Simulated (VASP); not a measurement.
A convergence study with VASP on Pd (space group Fm-3m): a few settings are varied, all else stays as given below, so the limit is that of these other settings.

```xyz
1
Lattice="0.0000 1.9508 1.9508 1.9508 0.0000 1.9508 1.9508 1.9508 0.0000" Properties=species:S:1:pos:R:3 pbc="T T T"
Pd     0.0000     0.0000     0.0000
```

All values below come from PBE GGA, VASP's PBE PAW potentials (set 64) (plane waves; VASP). The last row used: 300 eV cut-off, 22×22×22 Γ-centred mesh, tetrahedra with Blöchl corrections, potentials Pd.

```json
[
 {"setting": "6×6×6 mesh", "E (eV/atom)": "-5.2765", "pressure (GPa)": "4.97", "irreducible k-points": "16"},
 {"setting": "7×7×7 mesh", "E (eV/atom)": "-5.2117", "pressure (GPa)": "6.17", "irreducible k-points": "20"},
 {"setting": "9×9×9 mesh", "E (eV/atom)": "-5.2222", "pressure (GPa)": "5.42", "irreducible k-points": "35"},
 {"setting": "11×11×11 mesh", "E (eV/atom)": "-5.2087", "pressure (GPa)": "5.56", "irreducible k-points": "56"},
 {"setting": "14×14×14 mesh", "E (eV/atom)": "-5.2101", "pressure (GPa)": "5.42", "irreducible k-points": "104"},
 {"setting": "18×18×18 mesh", "E (eV/atom)": "-5.2146", "pressure (GPa)": "5.24", "irreducible k-points": "195"},
 {"setting": "22×22×22 mesh", "E (eV/atom)": "-5.2127", "pressure (GPa)": "5.28", "irreducible k-points": "328"}
]
```

Energy and pressure don't converge monotonically with the mesh: the 7×7×7 energy lies close to that of the densest mesh, while its pressure is the furthest off.

Left out are rungs that failed or repeat a setting and relaxations that didn't move; long series are thinned to 24 rows.

The structure is a typed Pd crystal (space group no. 225). The cell was not relaxed at this level.
